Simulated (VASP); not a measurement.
SnO₂ (rutile), at 0.96 of the tabulated volume:

```
CELL_PARAMETERS angstrom
      4.67594     0.00000     0.00000
      0.00000     4.67594     0.00000
      0.00000     0.00000     3.14689
ATOMIC_POSITIONS crystal
  Sn 0.00000 0.00000 0.00000
  Sn 0.50000 0.50000 0.50000
  O  0.30700 0.30700 0.00000
  O  0.80700 0.19300 0.50000
  O  0.19300 0.80700 0.50000
  O  0.69300 0.69300 0.00000
```

The lowest empty band near Γ, direction c, from mBJ (TB09) with spin-orbit coupling in VASP (PAW); its two spin partners are averaged. The gap over the points computed is 3.67 eV, and the next band on that side lies 4.95 eV away at the edge.

Numerical set-up: 520 eV cut-off, 5×5×8 Γ-centred mesh, Gaussian smearing of 0.050 eV, potentials Sn_d O.

| distance from the edge in k (1/Å) | distance in energy (meV) |
|---|---|
| 0.018 | 4.5 |
| 0.025 | 8.7 |
| 0.035 | 17.0 |
| 0.050 | 34.6 |
| 0.070 | 67.3 |

Q: Fit a parabola, E = ħ²k²/2m* (ħ²/2m0 = 3.810 eV Å²), by least squares in energy and predict the row at 0.095 1/Å. Which way should the parabola miss?

A: The electron mass is m* = 0.277 m0, and so 124.2 meV. This should be too high, since E/k² falls slightly towards larger k in the rows: the band is weakly non-parabolic. The run gave 122.6 meV, -1.6 meV from the fit.

Left out are points under 3 meV from the edge, since the levels carry 0.1 meV, and points farther than half the way to the next band.

The compound is SnO2 in the rutile structure. The cell was not relaxed at this level.
